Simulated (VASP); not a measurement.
All values below come from PBE GGA, VASP's PBE PAW potentials (set 64) (plane waves; VASP 6.6.1).

Input for VASP

KPOINTS:
```
k-points along high-symmetry lines
15
Line-mode
Reciprocal
  0.000000   0.000000   0.000000 ! GAMMA
 -0.500000  -0.500000   0.000000 ! X

 -0.500000  -0.500000   0.000000 ! X
 -0.375000  -0.375000   0.250000 ! U

 -0.375000  -0.000000   0.375000 ! K
  0.000000   0.000000   0.000000 ! GAMMA

  0.000000   0.000000   0.000000 ! GAMMA
 -0.000000  -0.000000   0.500000 ! L

 -0.000000  -0.000000   0.500000 ! L
 -0.500000  -0.250000   0.250000 ! W

 -0.500000  -0.250000   0.250000 ! W
 -0.500000  -0.500000   0.000000 ! X
```

INCAR:
```
ALGO=Normal
EDIFF=1E-7
ENCUT=520
GGA=PE
ICHARG=11
ISMEAR=0
LASPH=T
LCHARG=F
LMAXMIX=4
LORBIT=11
LREAL=F
LWAVE=F
NELM=100
PREC=Accurate
SIGMA=0.05
SYSTEM=CuI
```

### POSCAR
```
CuI
6.0807130
  0.0000000000   0.5000000244   0.5000000244
  0.5000000244   0.0000000000   0.5000000244
  0.5000000244   0.5000000244   0.0000000000
Cu I
1 1
Direct
  1.0000000000   0.0000000000   0.0000000000
  0.2500000000   0.2500000000   0.2500000000
```

POTCAR, in this order: Cu I (PBE.64 set). Program: vasp_std. Read from the step before: CHGCAR.

What VASP printed:

**OSZICAR**
```
       N       E                     dE             d eps       ncg     rms          rms(c)
DAV:   1     0.106553781034E+03    0.10655E+03   -0.80372E+03  2340   0.148E+03
DAV:   2     0.398751102407E+01   -0.10257E+03   -0.96592E+02  2395   0.270E+02
DAV:   3    -0.452165378211E+01   -0.85092E+01   -0.83067E+01  3209   0.868E+01
DAV:   4    -0.479342802976E+01   -0.27177E+00   -0.27157E+00  2946   0.139E+01
DAV:   5    -0.480094750994E+01   -0.75195E-02   -0.75192E-02  3250   0.240E+00
DAV:   6    -0.480119957811E+01   -0.25207E-03   -0.25207E-03  3159   0.405E-01
DAV:   7    -0.480120345348E+01   -0.38754E-05   -0.38753E-05  3291   0.429E-02
DAV:   8    -0.480120351330E+01   -0.59819E-07   -0.59854E-07  3047   0.539E-03
   1 F= -.48012035E+01 E0= -.48012035E+01  d E =-.264644E-11
```

**OUTCAR**
```
 val. band max:        4.3363432899   @ k =   0.0000   0.0000   0.0000

 cond. band min:       5.4569499204   @ k =   0.0000   0.0000   0.0000



 k-point     1 :       0.0000    0.0000    0.0000
  band No.  band energies     occupation
      1      -9.6282      2.00000
      2       0.7369      2.00000
      3       0.7369      2.00000
      4       0.7369      2.00000
      5       2.5211      2.00000
      6       2.5211      2.00000
      7       4.3363      2.00000
      8       4.3363      2.00000
      9       4.3363      2.00000
     10       5.4569      0.00000
     11       9.2173      0.00000
     12       9.2173      0.00000
     13       9.2173      0.00000

 k-point     2 :      -0.0357   -0.0357    0.0000
  band No.  band energies     occupation
      1      -9.6202      2.00000
      2       0.7074      2.00000
      3       0.7354      2.00000
      4       0.7354      2.00000
      5       2.5184      2.00000
      6       2.5222      2.00000
      7       4.2523      2.00000
      8       4.3090      2.00000
      9       4.3090      2.00000
     10       5.5837      0.00000
     11       9.1469      0.00000
     12       9.2655      0.00000
     13       9.2655      0.00000

 k-point     3 :      -0.0714   -0.0714    0.0000
  band No.  band energies     occupation
      1      -9.5966      2.00000
      2       0.6216      2.00000
      3       0.7310      2.00000
      4       0.7310      2.00000
      5       2.5105      2.00000
      6       2.5253      2.00000
      7       4.0726      2.00000
      8       4.2308      2.00000
      9       4.2308      2.00000
     10       5.8862      0.00000
     11       8.9608      0.00000
     12       9.4060      0.00000
     13       9.4060      0.00000

 k-point     4 :      -0.1071   -0.1071    0.0000
  band No.  band energies     occupation
      1      -9.5581      2.00000
      2       0.4869      2.00000
      3       0.7241      2.00000
      4       0.7241      2.00000
...
```

The density is held fixed in this step, so its total energy and stress have no physical meaning. Unless said otherwise, spin-orbit coupling is left out, though it shifts the bands of the heavy elements here.

The compound is CuI in the zinc blende structure. It was relaxed first.
